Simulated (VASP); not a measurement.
Calculation: PBEsol GGA, VASP's PBE PAW potentials (set 64) (plane waves; VASP).

VASP ran on this input.

**INCAR**
```
# general
SYSTEM  = EuS
PREC    = Accurate
ENCUT   = 480
LREAL   = .FALSE.   # projection in real space or not
LASPH   = .TRUE.   # aspherical one-centre terms

# electronic loop
EDIFF   = 1E-7   # SCF stop (eV)
NELM    = 100   # most electronic steps
ALGO    = Normal   # blocked Davidson
LMAXMIX = 6   # l cut-off of mixed one-centre charges

# smearing
ISMEAR  = 0   # Gaussian
SIGMA   = 0.05   # width (eV)

# functional
GGA     = PS   # PBEsol

# ions
ISIF    = 2

# output
LWAVE   = .FALSE.
LCHARG  = .FALSE.
```

**KPOINTS**
```
kpoints
0
gamma
 8 8 8
```

File POSCAR:
```
EuS
1
    0.0000000000     3.0041378139     3.0041378139
    3.0041378139     0.0000000000     3.0041378139
    3.0041378139     3.0041378139     0.0000000000
Eu S
1 1
Direct
  0.0000000000   0.0000000000   0.0000000000
  0.5000000000   0.5000000000   0.5000000000
```

POTCAR, in this order: Eu_2 S (PBE.64 set). Program: vasp_std.

The 4f electrons are frozen in the core of the lanthanide potential, so 4f levels, which can set the real gap, and their magnetism are missing.

Q: Predict the energy per atom (σ→0), pressure.

A: 
The energy per atom (σ→0) is -5.605 eV/atom and the pressure is -5.90 GPa.

File OSZICAR:
```
...
DAV:   7    -0.112074191372E+02   -0.57217E-02   -0.12142E-01  1113   0.229E+00    0.295E+00
DAV:   8    -0.112088603811E+02   -0.14412E-02   -0.16146E-02   995   0.859E-01    0.159E-01
DAV:   9    -0.112090293587E+02   -0.16898E-03   -0.55733E-04   854   0.190E-01    0.117E-01
DAV:  10    -0.112091628039E+02   -0.13345E-03   -0.18824E-04  1033   0.124E-01    0.547E-02
DAV:  11    -0.112091553240E+02    0.74800E-05   -0.61581E-05  1017   0.413E-02    0.166E-02
DAV:  12    -0.112091549440E+02    0.37991E-06   -0.38664E-06  1065   0.166E-02    0.423E-03
DAV:  13    -0.112091550400E+02   -0.96004E-07   -0.11212E-07   623   0.284E-03
   1 F= -.11209155E+02 E0= -.11209155E+02  d E =-.919923E-14
```

The compound is EuS in the rock salt structure. This cell was strained or had an atom moved on purpose.
